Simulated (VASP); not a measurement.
# C₂H₄O₂: screened Coulomb integrals of an active space by constrained RPA

C₂H₄O₂, molecule in box, 8 atoms in the cell. PBE, constrained RPA for the effective Coulomb interaction; PAW potentials O_GW, C_GW, H_GW (PBE set).

Target states: HOMO-1 to LUMO+1; Empty bands asked for: 150; Cutoff of the response function (eV): 100.

## Input

INCAR.step1:
```
SYSTEM = H2CO
ENCUT = 420
PREC = Accurate
ISMEAR = -1
SIGMA = 0.02
LASPH = .True.
EDIFF = 1E-7
GGA = PE
ALGO = Normal
NELM = 150
LWAVE = .True.
LCHARG = .False.
```

INCAR.step2, as INCAR.step1 but for:
```
- ALGO = Normal
- NELM = 150
+ ALGO = Exact
+ NELM = 1
+ NBANDS = 162
+ LOPTICS = .True.
```

INCAR.step3:
```
SYSTEM = H2CO
ENCUT = 420
PREC = Accurate
ISMEAR = -1
SIGMA = 0.02
LASPH = .TRUE.
GGA = PE
ALGO = CRPA
NBANDS = 164
ENCUTGW = 100
PRECFOCK = Fast
LOCALIZED_BASIS = BLOCH
LWAVE = .FALSE.
LCHARG = .FALSE.
NCRPA_BANDS = 11 12 13 14
NTARGET_STATES = 11 12 13 14
```

KPOINTS:
```
k-points
0
Gamma
  1 1 1
```

POSCAR:
```
H2CO
1.0
    8.0400000000      0.0000000000      0.0000000000
    0.0000000000      7.5100000000      0.0000000000
    0.0000000000      0.0000000000      8.1700000000
O C H
2 2 4
Direct
    0.4204788700      0.4733888100      0.3367503000
    0.4067350700      0.3945206400      0.6544247200
    0.5278669300      0.5368908100      0.4209975400
    0.5351679100      0.5034953400      0.6014504300
    0.6263246300      0.6230292900      0.3688310900
    0.6578171600      0.4451331600      0.6287943600
    0.5327425400      0.6338814900      0.6632497000
    0.3421828400      0.3661185100      0.5577417300
```

Commands (each step's output is kept before the next begins):
```
cat potpaw_PBE.64/O_GW/POTCAR potpaw_PBE.64/C_GW/POTCAR potpaw_PBE.64/H_GW/POTCAR > POTCAR
cp INCAR.step1 INCAR
mpirun -np 4 vasp_std > vasp.out
cp INCAR.step2 INCAR
mpirun -np 4 vasp_std > vasp.out
cp INCAR.step3 INCAR
mpirun -np 4 vasp_std > vasp.out
```

## Result

- Screened Coulomb integral, mean over all pairs of target states (eV): 6.43
- Bare Coulomb integral, mean over all pairs (eV): 8.03
- Screened exchange between different states, mean (eV): 0.11
- Bare exchange between different states, mean (eV): 0.15

Screened density-density integrals (eV):

| State | 1 | 2 | 3 | 4 |
|---|---|---|---|---|
| 1 | 10.39 | 6.07 | 5.96 | 4.85 |
| 2 | 6.07 | 9.57 | 8.12 | 4.81 |
| 3 | 5.96 | 8.12 | 8.91 | 4.82 |
| 4 | 4.85 | 4.81 | 4.82 | 4.68 |

Screened exchange integrals (eV):

| State | 1 | 2 | 3 | 4 |
|---|---|---|---|---|
| 1 | 10.39 | 0.05 | 0.17 | 0.04 |
| 2 | 0.05 | 9.57 | 0.28 | 0.07 |
| 3 | 0.17 | 0.28 | 8.91 | 0.05 |
| 4 | 0.04 | 0.07 | 0.05 | 4.68 |

Bare density-density integrals (eV):

| State | 1 | 2 | 3 | 4 |
|---|---|---|---|---|
| 1 | 15.75 | 6.69 | 6.48 | 5.48 |
| 2 | 6.69 | 14.02 | 11.10 | 5.42 |
| 3 | 6.48 | 11.10 | 12.13 | 5.47 |
| 4 | 5.48 | 5.42 | 5.47 | 5.26 |

Limits: the molecule sits in a small periodic box, and no larger one was tried.

VASP 6.6.1 took 1630 s on 4 cores (Intel Xeon 6975P-C (Granite Rapids)), a shared host.
